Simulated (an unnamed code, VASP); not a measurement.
# Cross-check of MoS2 between VASP and the unnamed code, part 2 of 3

Aim: how closely do two programs agree when they are given the same cell, functional and k mesh? The cell is taken from a series of runs on this material, whose earlier steps may have relaxed, scaled, displaced or heated it; both programs get it as it stands.

VASP 6.6.1 and the unnamed code.

So far: Set-up; VASP: zone-centre phonons, PBEsol, pair 1.

**3. The unnamed code: zone-centre phonons, PBEsol, pair 1**

Level of this step: the unnamed code beside VASP: Kohn-Sham DFT, plane waves, PBEsol (unnamed code).

The unnamed code runs on its PAW soft_1 files.

The same cell, functional and mesh now go to the unnamed code, which takes its cutoff from its data sets.

Contents of input.yaml:

```yaml
crystal:
  lattice:
    - [3.2662240666, 0.0, 0.0]
    - [-1.6331120333, 2.7198394387, 0.0]
    - [0.0, 0.0, 30.0]
  atoms:
    - { symbol: Mo, position: [0.3317310188, 0.6634620376, 0.3333333333] }
    - { symbol: S, position: [0.667467824, 0.3349356479, 0.3845641649] }
    - { symbol: S, position: [0.667467824, 0.3349356479, 0.2821025018] }
  periodic: [true, true, false]
kpoints:
  mp_grid: { grid: [12, 12, 1] }
hamiltonian:
  xc: pbesol
  pseudopotentials: { kind: paw, paw: { folder: soft_1 }, xc_functional: pbe }
scf:
  occupations: { method: fixed }
output:
  eigenvalues: true
phonons:
  method: dfpt
```

Launch:

```sh
> dft run input.yaml --threads 4 --pin off --max-ram 16384MiB --backend cpu --events-out ev --progress --plain --runs-dir out
```

Numbers of over 12 decimals in the logs are rounded to 6 here.

What it wrote:

```text
zone centre: on kpoints.mp_grid the ground state, and the responses unless they are solved on pairs of k-points, stand on 43 of the mesh's 144 k-points, reduced under 2 symmetry operations, with k and −k counted as one. Each operation leaves every solved displacement unchanged or reverses it
Engine: dft, x86_64-unknown-linux-gnu
Pseudopotentials: kind: paw
Pseudopotential: Mo, paw, valence charge 14, recommended cutoff 420 eV (normal), soft_1/Mo.paw
Pseudopotential: S, paw, valence charge 6, recommended cutoff 420 eV (normal), soft_1/S.paw
Functional definition: PBEsol
  exchange = pbesol_x
  correlation = pbesol_c
Crystal: 3 atoms, lattice volume = 266.508 Å³
Basis set: ecut = 420 eV, 5265 PW (Γ), exchange–correlation on 48×48×432 points (8 copies of the dense FFT grid, shifted against one another)
Bands: 17, of which v1, the nominal top of the filled ones, is band 13 counted from 1 (12 counted from 0)
Symmetry: 4 space group operations
k-points: 43 of 144 (irreducible under 2 space group operations, time reversal used)
Non-local potential: Mo, projectors of the file, l = 0: 3, l = 1: 2, l = 2: 2, l = 3: 1
Non-local potential: S, projectors of the file, l = 0: 2, l = 1: 2, l = 2: 1
PAW form: soft (Blöchl's): semilocal exchange-correlation on the pseudo side does not see the compensation charge
PAW frozen core: Mo, regenerated for the run's functional, and the local potential with it (the file was generated under x = pbe(κ = 0.804, μ = 0.219515), c = pbe(β = 0.066725))
PAW frozen core: S, regenerated for the run's functional, and the local potential with it (the file was generated under x = pbe(κ = 0.804, μ = 0.219515), c = pbe(β = 0.066725))
PAW one-centre angular grid: Mo, 590 points (default); XC on 64 Gauss nodes
PAW one-centre angular grid: S, 110 points (default); XC on 64 Gauss nodes
Initial density: superposition of atomic densities (neutral atoms: chi_scale 0, normalization atom)
Initial wavefunctions: pseudopotential atomic-orbital guess
Functional: x = pbesol(κ = 0.804, μ = 0.123457), c = pbesol(β = 0.046)
SCF iter   1: F=—  HF=-6671.627821 eV  |F-HF|=—  |Δ(HF+E_count)|=         —  Δρ=3.97e-2  dr2=6.39e0  ethr=3.10e-3  ⟨swp⟩=7.7  Hψ=5316  notcnv=0  defer=56
preconditioner: auto → none  [insulator: Δε(μ)=1.608 eV  Ē_g=8.896 eV  n_scr=16 (ndim 8)  ℏωp=9.7 eV  f_vac=0.761  ε∞_Penn≈2.2]
SCF iter   2: F=—  HF=-6673.018291 eV  |F-HF|=—  |Δ(HF+E_count)|=    1.39e0  Δρ=5.54e-2  dr2=2.25e1  ethr=3.10e-3  ⟨swp⟩=5.9  Hψ=3033  notcnv=0  defer=66  recentre
SCF iter   3: F=—  HF=-6670.425795 eV  |F-HF|=—  |Δ(HF+E_count)|=    2.59e0  Δρ=1.96e-2  dr2=1.56e0  ethr=3.10e-3  ⟨swp⟩=6.0  Hψ=2705  notcnv=0  defer=76
SCF iter   4: F=—  HF=-6670.126746 eV  |F-HF|=—  |Δ(HF+E_count)|=   2.99e-1  Δρ=5.10e-3  dr2=3.19e-2  ethr=3.10e-3  ⟨swp⟩=4.0  Hψ=2035  notcnv=0  defer=73
SCF iter   5: F=—  HF=-6670.120765 eV  |F-HF|=—  |Δ(HF+E_count)|=   5.98e-3  Δρ=9.74e-4  dr2=3.78e-3  ethr=1.23e-4  ⟨swp⟩=3.7  Hψ=1780  notcnv=0  defer=85
SCF iter   6: F=—  HF=-6670.119996 eV  |F-HF|=—  |Δ(HF+E_count)|=   7.70e-4  Δρ=1.22e-4  dr2=2.50e-5  ethr=1.46e-5  ⟨swp⟩=4.0  Hψ=1755  notcnv=0  defer=85
SCF iter   7: F=—  HF=-6670.119987 eV  |F-HF|=—  |Δ(HF+E_count)|=   8.83e-6  Δρ=3.21e-5  dr2=1.66e-6  ethr=9.60e-8  ⟨swp⟩=4.3  Hψ=1879  notcnv=0  defer=85
SCF iter   8: F=—  HF=-6670.119979 eV  |F-HF|=—  |Δ(HF+E_count)|=   7.71e-6  Δρ=5.80e-6  dr2=6.85e-8  ethr=6.39e-9  ⟨swp⟩=3.2  Hψ=1505  notcnv=0  defer=84
SCF iter   9: F=—  HF=-6670.119979 eV  |F-HF|=—  |Δ(HF+E_count)|=   3.50e-9  Δρ=1.17e-6  dr2=4.66e-9  ethr=2.63e-10  ⟨swp⟩=3.9  Hψ=1695  notcnv=0  defer=84
SCF iter  10: F=-6670.119979 eV  HF=-6670.119979 eV  |F-HF|=2.91e-11  |Δ(HF+E_count)|=  4.29e-10  Δρ=1.67e-7  dr2=6.22e-11  ethr=1.00e-12  ⟨swp⟩=21.3  Hψ=10507  notcnv=0
SCF 1 converged in 10 iterations: F = -6670.119979 eV  dr2 = 6.22e-11
  greatest PAW one-centre occupation: 0.999 electrons in one spin orbital (limit 2), on the Mo atom at site 0 (counted from 0), in its partial waves of l = 0
DFPT response loops at Γ: preconditioner auto → none (the input reference at scf.mixing.eps_inf says where Resta's filter doesn't serve); β = 0.50; Broyden in place of MSR1
SCF converged after 10 iterations
Free energy (F): -6670.119979 eV
Harris-Foulkes:  -6670.119979 eV  (|F-HF|=2.91e-11)
Internal energy: -6670.119979 eV  (E = F + TS)
E sigma→0 (E₀):  -6670.119979 eV
Fermi energy:    -5.884272 eV
--- Per-component energies (eV) ---
  E_band       = -577.659457
  E_kinetic    = 632.824707
  E_local      = -43718.013473  (includes V_loc(G=0)·N_el)
  E_nonlocal   = 219.012693
  E_hartree    = 21426.183303
  E_xc         = -351.087124
  E_vxc        = -384.164315  (∫ρ·V_xc dr)
  E_paw        = -4338.513057  (= ΣΔE_a)
  E_vpaw       = -179.685705  (= ΣTr[D̂ρ^β])
  E_aug_tail   = 0.000042  (compensation charges beyond the density's cutoff)
  E_ewald      = 19459.139730
  E_core_change = 0.333199  (= ΣΔE_core)
  E_smearing   = -0.000000  (= −TS)
  E_closure    = 0.000000  (closes the sum)
  Σ components = -6670.119979   (vs F -6670.119979, Δ=0.00e0)
--- Band table (eV; the first three rows and the last of 43) ---
  k-point 0: bands = [... 9 lower, -7.7434, -7.6918, -7.4779, -5.8843, -3.3806, -3.1806, -3.1250, -2.7973]
  k-point 1: bands = [... 9 lower, -8.2081, -7.9219, -7.0984, -5.9372, -3.3564, -3.2511, -3.1815, -3.0661]
  k-point 2: bands = [... 9 lower, -8.5434, -8.3385, -6.9761, -6.1726, -3.5376, -3.5103, -3.4692, -2.7297]
  k-point 42: bands = [... 9 lower, -9.1333, -9.0507, -7.5954, -6.4734, -3.9939, -3.3672, -2.8050, -1.4179]
--- Phonons (Γ-DFPT): 6 representative perturbations + reference, on 43 of 144 k-points (Σ response iterations 29) ---
  k mesh reduced under 2 symmetry operations, with k and −k counted as one. Each operation leaves every solved displacement unchanged or reverses it
  ASR residual: 4.884e-4 → 0.000e0 eV/Å²; symmetrization residual: 1.200e-5 eV/Å²
  ASR residual per site (eV/Å²): 4.88e-4 7.42e-5 7.42e-5
  Γ frequencies (cm⁻¹): 0.00 0.00 0.00 277.51 281.93 371.31 379.25 405.85 462.74
  non-analytic LO–TO correction: not included (Born effective charges unavailable; polar crystals: no LO–TO splitting at Γ)
```

Wall time 29 s (4 threads of Intel Xeon Platinum 8488C (Sapphire Rapids), shared host); peak memory 1.1 GiB.

**4. Side by side**

Known differences besides the potentials themselves: fixed occupations in the unnamed code, narrow Gaussian smearing in VASP; the unnamed code cuts the interaction across the vacuum, VASP repeats the sheet without a dipole correction; the cutoff is 420 eV in the unnamed code and 500 eV in VASP; the unnamed code makes its cores anew for this functional, VASP keeps those of its PBE data sets. Total energies have different zeros and are not compared.

The two programs side by side:

| quantity | unnamed code | VASP | difference |
| --- | --- | --- | --- |
| optical mode 1 (cm⁻¹) | 277.5 | 277.5 | +0.00 % |
| optical mode 2 (cm⁻¹) | 281.9 | 281.6 | +0.10 % |
| optical mode 3 (cm⁻¹) | 371.3 | 371.2 | +0.04 % |
| optical mode 4 (cm⁻¹) | 379.2 | 379.0 | +0.07 % |
| optical mode 5 (cm⁻¹) | 405.9 | 405.4 | +0.10 % |
| optical mode 6 (cm⁻¹) | 462.7 | 462.7 | +0.01 % |

Modes are paired by rising frequency, not by their patterns, so a pair may set unlike modes beside each other; they are those without the splitting of longitudinal modes. Where the cell holds vacuum, a pressure given here is an average over it and none of the material.

**5. VASP: zone-centre phonons, PBEsol, pair 2**

Second derivatives magnify differences that forces hide, and they need a tight electronic threshold.

Contents of INCAR:

```
SYSTEM = MoS2
PREC = Accurate
ENCUT = 500
EDIFF = 1E-08
NELM = 120
ISMEAR = 0
SIGMA = 0.01
LREAL = .FALSE.
ALGO = Normal
GGA = PS
NBANDS = 19
LASPH = .TRUE.
LORBIT = 11
LWAVE = .FALSE.
LCHARG = .FALSE.
ISIF = 2
IBRION = 8
GGA_COMPAT = .FALSE.
EFERMI = MIDGAP
NELMDL = -8
KPAR = 2
```

Contents of POSCAR:

```
MoS2
1.0
    3.1406000642      0.0000000000      0.0000000000
   -1.5703000321      2.8286330163      0.0000000000
    0.0000000000      0.0000000000     30.0000000000
Mo S
1 2
Direct
    0.3346862823      0.6693725646      0.3333333333
    0.6659901922      0.3319803844      0.3845656105
    0.6659901922      0.3319803844      0.2821010561
```

Contents of KPOINTS:

```
Automatic mesh
0
Gamma
12 12 1
0 0 0
```

The projector-augmented-wave data sets are Mo_sv and S (PBE family, release 64).

Launch:

```sh
> mpirun -np 2 vasp_std
```

What it wrote:

```text
[banner, memory and clock lines left out]
running    2 mpi-ranks, on    1 nodes
[...]
[... a notice as in an earlier step ...]

 LDA part: xc-table for (Slater+PW92), standard interpolation
 POSCAR, INCAR and KPOINTS ok, starting setup
[...]
entering main loop
       N       E                     dE             d eps       ncg     rms          rms(c)
DAV:   1     0.145434367279E+03    0.14543E+03   -0.12621E+04  2314   0.992E+02
DAV:   2    -0.119232763401E+02   -0.15736E+03   -0.15332E+03  2312   0.212E+02
DAV:   3    -0.247460591218E+02   -0.12823E+02   -0.12771E+02  2277   0.562E+01
DAV:   4    -0.249057729156E+02   -0.15971E+00   -0.15920E+00  2153   0.700E+00
[...]
DAV:  28    -0.233700495162E+02   -0.70641E-07    0.52103E-10  1251   0.545E-05    0.404E-05
DAV:  29    -0.233700495347E+02   -0.18500E-07    0.70314E-10  1132   0.350E-05    0.123E-05
DAV:  30    -0.233700495384E+02   -0.36994E-08    0.75588E-10  1051   0.182E-05
   1 F= -.23370050E+02 E0= -.23370050E+02  d E =0.000000E+00
[...]
RMM:  12    -0.931771844826E-01   -0.87186E-07    0.51083E-09  3014   0.580E-05    0.465E-06
RMM:  13    -0.931771629755E-01    0.21507E-07    0.62778E-08  2943   0.533E-05    0.199E-06
RMM:  14    -0.931771700735E-01   -0.70980E-08    0.34531E-09  2787   0.486E-05    0.134E-06
 first order change of Fermi-energy  -0.39125E-01
 force on displaced ion       2 direction 2 :  -0.000  -9.402   0.605
 Linear response progress:
  Degree of freedom:   6/  6
       N       E                     dE             d eps       ncg     rms          rms(c)
RMM:   1    -0.171935438899E+00   -0.17194E+00   -0.11754E-01  4102   0.186E+00
RMM:   2    -0.154992942651E+00    0.16942E-01   -0.14552E-02  2771   0.601E-01    0.341E-01
RMM:   3    -0.155081422294E+00   -0.88480E-04   -0.11368E-03  2630   0.180E-01    0.249E-01
RMM:   4    -0.155260071812E+00   -0.17865E-03   -0.40533E-04  2570   0.115E-01    0.559E-02
[...]
RMM:  16    -0.155248990043E+00   -0.22348E-07   -0.98370E-08  3150   0.923E-05    0.633E-06
RMM:  17    -0.155249018819E+00   -0.28776E-07   -0.49665E-09  3120   0.811E-05    0.404E-06
RMM:  18    -0.155249017868E+00    0.95066E-09   -0.41086E-08  3114   0.734E-05    0.275E-06
 first order change of Fermi-energy   0.22354E+00
 force on displaced ion       2 direction 3 :  -0.000   0.605 -17.131
 Linear response finished
```

Parts of OUTCAR (step 5):

```text
  Total       -0.6731139     -2.7627224     -0.0196558      0.0000000      0.0000000      0.0000000
  in kB       -4.0465850    -16.6087645     -0.1181656      0.0000000      0.0000000      0.0000000
  external PRESSURE =      -6.9245051 kB  Pullay stress =       0.0000000 kB

 POSITION                                       TOTAL-FORCE (eV/Angst)
 -----------------------------------------------------------------------------------
     -0.00000      1.89341     10.00000         0.000000     -0.000904      0.000000
      1.57030      0.93905     11.53697        -0.000000      0.000452      0.001189
      1.57030      0.93905      8.46303        -0.000000      0.000452     -0.001189
 -----------------------------------------------------------------------------------
    total drift:                               -0.000000     -0.000043      0.000047

[... 1 part as in an earlier step ...]

[... 1 further part left out ...]
```

**6. The unnamed code: zone-centre phonons, PBEsol, pair 2**

The same cell, functional and mesh now go to the unnamed code, which takes its cutoff from its data sets.

The cell is taken from a series of runs on this material, whose earlier steps may have relaxed, scaled, displaced or heated it; both programs get it as it stands.

input.yaml, the sections that differ from step 3:

```yaml
crystal:
  lattice:
    - [3.1406000642, 0.0, 0.0]
    - [-1.5703000321, 2.8286330163, 0.0]
    - [0.0, 0.0, 30.0]
  atoms:
    - { symbol: Mo, position: [0.3346862823, 0.6693725646, 0.3333333333] }
    - { symbol: S, position: [0.6659901922, 0.3319803844, 0.3845656105] }
    - { symbol: S, position: [0.6659901922, 0.3319803844, 0.2821010561] }
  periodic: [true, true, false]
# kpoints, hamiltonian, scf, output, phonons: as in step 3
```

Launch:

```sh
> dft run input.yaml --threads 4 --pin off --max-ram 16384MiB --backend cpu --events-out ev --progress --plain --runs-dir out
```

What it wrote:

```text
[...]
Crystal: 3 atoms, lattice volume = 266.508 Å³
Basis set: ecut = 420 eV, 5241 PW (Γ), exchange–correlation on 48×48×432 points (8 copies of the dense FFT grid, shifted against one another)
Bands: 17, of which v1, the nominal top of the filled ones, is band 13 counted from 1 (12 counted from 0)
Symmetry: 4 space group operations
k-points: 43 of 144 (irreducible under 2 space group operations, time reversal used)
[...]
k-point 2: bands = [... 9 lower, -8.1659, -7.9843, -7.0778, -6.2750, -3.7529, -3.4844, -3.1694, -2.5978]
  k-point 42: bands = [... 9 lower, -9.2702, -8.8534, -7.4968, -6.6923, -3.7965, -3.0707, -2.9509, -1.3971]
[...]
ASR residual: 2.472e-4 → 0.000e0 eV/Å²; symmetrization residual: 4.663e-6 eV/Å²
  ASR residual per site (eV/Å²): 2.47e-4 5.90e-5 5.90e-5
  Γ frequencies (cm⁻¹): 0.00 0.00 0.00 276.43 282.91 369.91 381.31 405.22 462.68
[...]
[key lines of the parts left out:]
SCF converged after 10 iterations
Free energy (F): -6670.118962 eV
Fermi energy:    -5.886058 eV
```

Run time: 27 s. Hardware: 4 threads of Intel Xeon Platinum 8488C (Sapphire Rapids), shared host; peak memory 1.1 GiB.

**7. Differences**

Compared:

| quantity | unnamed code | VASP | difference |
| --- | --- | --- | --- |
| optical mode 1 (cm⁻¹) | 276.4 | 276.3 | +0.05 % |
| optical mode 2 (cm⁻¹) | 282.9 | 282.7 | +0.06 % |
| optical mode 3 (cm⁻¹) | 369.9 | 369.8 | +0.03 % |
| optical mode 4 (cm⁻¹) | 381.3 | 381.0 | +0.07 % |
| optical mode 5 (cm⁻¹) | 405.2 | 404.7 | +0.13 % |
| optical mode 6 (cm⁻¹) | 462.7 | 462.6 | +0.01 % |

Modes are paired by rising frequency, not by their patterns, so a pair may set unlike modes beside each other; they are those without the splitting of longitudinal modes. Where the cell holds vacuum, a pressure given here is an average over it and none of the material.

(Continued in part 3 of 3.)

[Lines on the potential files, build, host, timing and source positions are cut from VASP's logs without a mark.]

[Logs are printed without paths, hosts, clocks, repeated set-up lines and the standing remarks that a program may print on its own settings, such as how far it seeks lower states.]

[Hosts, paths, dates, database ids (printed as entryN), source tags and the programs' standing remarks are cut or masked in the printed files.]

[VASP runs that did not converge can be left out without a line of their own.]
